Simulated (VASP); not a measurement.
Level of theory: PBE GGA, VASP's PBE PAW potentials (set 64) (plane waves; VASP).

A VASP calculation is set up with these files.

**POSCAR**
```
AsSi62
1
   10.9370747000     0.0000000000     0.0000000000
    0.0000000000    10.9370747000     0.0000000000
    0.0000000000     0.0000000000    10.9370747000
Si As
62 1
Direct
  0.5013578140   0.9991062851   0.9991720119
  0.6239415139   0.1254609853   0.1256288768
  0.7498643710   0.2500891178   0.0007253688
  0.8741601728   0.3762533747   0.1257494484
  0.7499390438   0.0003795523   0.2500435195
  0.8745280787   0.1252917407   0.3759835698
  0.0003338900   0.9995593843   0.9996672014
  0.1248632475   0.1254076677   0.1253985120
  0.2508879461   0.2508732975   0.0013033072
  0.3773195021   0.3748016311   0.1280288214
  0.5002456310   0.4996073942   0.0009272110
  0.6249128621   0.6226850537   0.1279293398
  0.7490212476   0.7489078662   0.0012013691
  0.8746877314   0.8748489503   0.1252381992
  0.2507272593   0.0012762513   0.2510292438
  0.3772323104   0.1277620536   0.3750682326
  0.5045936667   0.2514758397   0.2517575220
  0.7478735597   0.4952009088   0.2519375683
  0.8718369979   0.6225894844   0.3749823738
  0.5002765051   0.0007172646   0.4997008901
  0.6249270723   0.1278744836   0.6225838825
  0.7482670773   0.2514288012   0.4949884935
  0.8718034549   0.3747868815   0.6224725406
  0.7488784081   0.0013259554   0.7491248756
  0.8745694272   0.1253340299   0.8750798696
  0.0008241773   0.4986041519   0.9992425280
  0.1244252761   0.6243916475   0.1260669369
  0.2496834693   0.7502686056   0.0012360424
  0.3753668691   0.8757868167   0.1260524926
  0.9992228634   0.2500927555   0.2500906821
  0.1244690160   0.3749750266   0.3750722540
  0.2509652855   0.4998585723   0.2517692770
  0.3751821699   0.6248012755   0.3779109556
  0.4999572148   0.7490999040   0.2516688122
  0.6249550498   0.8753707238   0.3750240355
  0.0009971473   0.9990418618   0.4987315168
  0.1243308771   0.1260141710   0.6245196509
  0.2509312715   0.2516849404   0.4999882402
  0.3749966918   0.3779218623   0.6249797680
  0.6221601438   0.6249913469   0.6250310964
  0.7483255047   0.7491714795   0.5000350886
  0.8739492445   0.8758229859   0.6245908468
  0.2496978260   0.0011498088   0.7502644892
  0.3754825721   0.1259262471   0.8756726116
  0.4999545674   0.2516923908   0.7490543068
  0.6249044391   0.3749657639   0.8755181070
  0.7482533108   0.4998531328   0.7491085047
  0.8740132190   0.6243320868   0.8756149922
  0.9986682474   0.7488752151   0.2509463292
  0.1257483397   0.8739995380   0.3747171816
  0.9990105154   0.4996094833   0.4996985107
  0.1236203378   0.6252291948   0.6252712002
  0.2498154498   0.7499730136   0.5010732956
  0.3746688743   0.8760881736   0.6252622355
  0.9985484061   0.2508888576   0.7489954587
  0.1256590843   0.3746026777   0.8741961455
  0.2496675414   0.5010347969   0.7502174665
  0.3746166242   0.6251513807   0.8762883576
  0.4987416372   0.7500788281   0.7503200059
  0.6252537436   0.8741245918   0.8742351087
  0.9986780202   0.7502988421   0.7503140902
  0.1250882464   0.8748640910   0.8748766130
  0.5136279348   0.4864725034   0.4866985169
```

INCAR:
```
# general
SYSTEM     = AsSi62
PREC       = Normal
ENCUT      = 400   # plane-wave cut-off (eV)
LREAL      = Auto
LASPH      = .TRUE.   # aspherical one-centre terms
ISYM       = 0
NELECT     = 254.0

# electronic loop
EDIFF      = 1E-6
NELM       = 100
NELMIN     = 4
ALGO       = Fast   # Davidson, then RMM-DIIS
LMAXMIX    = 4   # l cut-off of mixed one-centre charges

# smearing
ISMEAR     = 0
SIGMA      = 0.05   # width (eV)

# functional
GGA        = PE   # PBE

# spin
ISPIN      = 2
MAGMOM     = 63*0.0317
NUPDOWN    = 2

# output
LWAVE      = .TRUE.
LCHARG     = .FALSE.
LORBIT     = 11   # lm-projected

# other
LHYPERFINE = .TRUE.
```

KPOINTS:
```
kpoints
0
gamma
  1 1 1
```

POTCAR, in this order: Si As (PBE.64 set). Program: vasp_gam. Read from the step before: WAVECAR.

The cell is charged, with a uniform compensating background. NUPDOWN = 2 holds it in a triplet, which need not be the ground state.  The supercell is sampled at Γ alone, which is coarse: total energies, pressure and levels can be off, energies of defects by several tenths of an eV.

### Question
What does the run give for the energy per atom (σ→0) and pressure?

### Answer

| Property | Result |
|---|---|
| energy per atom (σ→0) | -5.177 eV/atom |
| pressure | 1.42 GPa |

**OSZICAR**
```
       N       E                     dE             d eps       ncg     rms          rms(c)
DAV:   1    -0.326153730684E+03   -0.32615E+03   -0.34633E-05   760   0.130E-02    0.575E-03
RMM:   2    -0.326153729694E+03    0.99069E-06   -0.60135E-06   623   0.450E-03    0.226E-03
RMM:   3    -0.326153729662E+03    0.31967E-07   -0.25941E-06   504   0.248E-03    0.135E-03
RMM:   4    -0.326153729712E+03   -0.50139E-07   -0.45493E-07   413   0.125E-03
   1 F= -.32615373E+03 E0= -.32615339E+03  d E =-.686907E-03  mag=     2.0000
```

The cell is a supercell with a defect, built from Si (diamond): As_Si-vac_Si, charge -1.
